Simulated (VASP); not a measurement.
A convergence study with VASP on RuAl (CsCl type): one setting is varied, all else stays as given below, so the limit is that of these other settings.

```yaml
crystal:
  lattice:
    - [2.99000, 0.00000, 0.00000]
    - [0.00000, 2.99000, 0.00000]
    - [0.00000, 0.00000, 2.99000]
  atoms:
    - { symbol: Al, position: [0.50000, 0.50000, 0.50000] }
    - { symbol: Ru, position: [0.00000, 0.00000, 0.00000] }
```

These are PBE GGA, VASP's PBE PAW potentials (set 64) (plane waves; VASP) values and carry that method's errors. The tightest run used: 550 eV cut-off, 18×18×18 Monkhorst-Pack mesh, first-order Methfessel-Paxton smearing of 0.10 eV, potentials Al Ru_pv.

| setting | E (eV/atom) | pressure (GPa) | irreducible k-points |
|---|---|---|---|
| 1×1×1 mesh | -6.0752 | 10.49 | 1 |
| 2×2×2 mesh | -7.2512 | 0.40 | 1 |
| 3×3×3 mesh | -6.9932 | 4.32 | 4 |
| 4×4×4 mesh | -6.9912 | 5.65 | 4 |
| 5×5×5 mesh | -7.0824 | 3.46 | 10 |

Problem. These are the cheaper rows. Estimate the results at 18×18×18 mesh, and how far the last row shown lies from them.

Solution. 
```tsv
quantity	tightest run	last row shown is off by
E (eV/atom)	-7.1268	0.0444
pressure (GPa)	2.83	0.63
```

The compound is RuAl in the CsCl type structure. The cell was not relaxed at this level. The electron count is odd and the run is not spin-polarised, which forces a metal.
